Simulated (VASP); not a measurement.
OSZICAR of a VASP run on Ru:

OSZICAR:
```
       N       E                     dE             d eps       ncg     rms          rms(c)
DAV:   1    -0.139506883777E+03   -0.13951E+03   -0.28058E-05   992   0.137E-02    0.600E-03
DAV:   2    -0.139506885205E+03   -0.14276E-05   -0.31746E-05  1096   0.215E-02    0.161E-02
DAV:   3    -0.139506881542E+03    0.36632E-05   -0.21483E-05  1112   0.211E-02    0.225E-03
DAV:   4    -0.139506881397E+03    0.14453E-06   -0.11015E-06   468   0.401E-03
   1 F= -.14678692E+03 E0= -.14678908E+03  d E =0.647184E-02
```

### Question
Which electronic solver shows in the log?

### Answer
It is blocked Davidson (ALGO = Normal, or the opening steps of other solvers). The INCAR had ALGO = Normal.

### Question
Can the final energy be trusted as converged?

### Answer
The calculation finished and met its thresholds. It stopped with EDIFF = 1E-6, NELM = 100 (PBE GGA with D3 dispersion (Becke-Johnson damping), plane waves, VASP's PBE PAW potentials (set 64)).

The cell is a thin slab with vacuum, built from Ru (hcp).
